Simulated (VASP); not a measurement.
# Settings for SiH₃F: excitations by TDDFT

SiH₃F, molecule in box, 5 atoms in the cell. PBE, TDDFT by the Casida equation; PAW potentials F, Si, H (PBE set). VASP 6.6.1.

Wanted: first excitation within 0.05 eV.

Kernel: local xc kernel.

POSCAR of the starting run:
```
SiH3F
1.0
   11.4000000000      0.0000000000      0.0000000000
    0.0000000000     11.4000000000      0.0000000000
    0.0000000000      0.0000000000     11.4000000000
F Si H
1 1 3
Direct
    0.3873157874      0.5155719305      0.5759894737
    0.5029210505      0.4995982463      0.4980333368
    0.4668596505      0.4843964884      0.3740859684
    0.5665438611      0.3944578989      0.5403403474
    0.5763596505      0.6059754358      0.5115508737
```

The series start from Conduction bands in the pairs: 36; Valence bands in the pairs: 6; Vacuum around the molecule (Å): 9; Plane-wave cutoff (eV): 400. Each series keeps the choices made before it, and each single choice may use up half of a tolerance. Times cover all steps of a run.

## Conduction bands in the pairs

| Conduction bands in the pairs | First excitation (eV) | Time (s) |
|---|---|---|
| 4 | 7.292 | 47 |
| 12 | 7.285 | 48 |
| 24 | 7.281 | 48 |
| 36 | 7.276 | 48 |
| 60 | 7.274 | 64 |
| 100 (reference) | 7.268 | 83 |

Chosen: 4, the loosest value from which every tighter one stays within half of the tolerance.

## Valence bands in the pairs

| Valence bands in the pairs | First excitation (eV) | Time (s) |
|---|---|---|
| 1 | 7.305 | 47 |
| 3 | 7.294 | 47 |
| 6 (reference) | 7.292 | 47 |

Chosen: 1.

## Vacuum around the molecule (Å)

| Vacuum around the molecule (Å) | First excitation (eV) | Time (s) |
|---|---|---|
| 6 | 7.294 | 16 |
| 9 | 7.305 | 47 |
| 12 (reference) | 7.301 | 114 |

Chosen: 6.

## Plane-wave cutoff (eV)

| Plane-wave cutoff (eV) | First excitation (eV) | Time (s) |
|---|---|---|
| 280 | 7.315 | 9.4 |
| 340 | 7.302 | 16 |
| 400 | 7.294 | 16 |
| 480 (reference) | 7.286 | 20 |

Chosen: 340.

## All choices together

| Input | First excitation (eV) |
|---|---|
| one pair of orbitals (naive) | 7.308 |
| chosen settings | 7.302 |
| reference settings throughout | 7.263 |

The tolerance is met.

## The input

INCAR.step1:
```
SYSTEM = SiH3F
PREC     = Accurate       ! precision mode
ENCUT    = 340            ! plane-wave cutoff, eV
ISMEAR   = 0              ! smearing method
SIGMA    = 0.02           ! smearing width, eV
EDIFF    = 1E-7           ! SCF threshold, eV
LASPH    = .True.         ! aspherical terms in the spheres
LWAVE    = .True.         ! write WAVECAR
LCHARG   = .False.        ! write CHGCAR
LOPTICS  = .True.         ! frequency-dependent dielectric function
ALGO     = Normal         ! electronic algorithm
NBANDS   = 47             ! bands
NEDOS    = 2000           ! points of the DOS
CSHIFT   = 0.1          
GGA      = PE             ! functional
```

INCAR.step2:
```
SYSTEM = SiH3F
PREC     = Accurate       ! precision mode
ENCUT    = 340            ! plane-wave cutoff, eV
ISMEAR   = 0              ! smearing method
SIGMA    = 0.02           ! smearing width, eV
EDIFF    = 1E-7           ! SCF threshold, eV
LASPH    = .True.         ! aspherical terms in the spheres
LWAVE    = .False.        ! write WAVECAR
LCHARG   = .False.        ! write CHGCAR
ALGO     = TDHF           ! electronic algorithm
NBANDS   = 48             ! bands
NBANDSO  = 1            
NBANDSV  = 4            
IBSE     = 2            
NBSEEIG  = 6            
LHARTREE = .True.       
LADDER   = .False.      
LFXC     = .True.       
ENCUTGW  = 150            ! cutoff of the response function
GGA      = PE             ! functional
PRECFOCK = Fast         
ANTIRES  = 0            
OMEGAMAX = 25           
CSHIFT   = 0.15         
NOMEGA   = 1000           ! frequency points
ISTART   = 1             
```

KPOINTS:
```
k-points
0
Gamma
  1 1 1
```

POSCAR:
```
SiH3F
1.0
    8.4000000000      0.0000000000      0.0000000000
    0.0000000000      8.4000000000      0.0000000000
    0.0000000000      0.0000000000      8.4000000000
F Si H
1 1 3
Direct
    0.3470714257      0.5211333343      0.6031285714
    0.5039642829      0.4994547629      0.4973309571
    0.4550238114      0.4788238057      0.3291166714
    0.5903095257      0.3567642914      0.5547476143
    0.6036309543      0.6438238057      0.5156761857
```

Commands (each step's output is kept before the next begins):
```
cat potpaw_PBE.64/F/POTCAR potpaw_PBE.64/Si/POTCAR potpaw_PBE.64/H/POTCAR > POTCAR
cp INCAR.step1 INCAR
mpirun -np 4 vasp_gam > vasp.out
cp INCAR.step2 INCAR
mpirun -np 4 vasp_gam > vasp.out
```

The naive input happens to agree within the tolerance here, in 47 s.

The chosen input took VASP 6.6.1 16 s on 4 cores (Intel Xeon Platinum 8559C (Emerald Rapids)), a shared host.
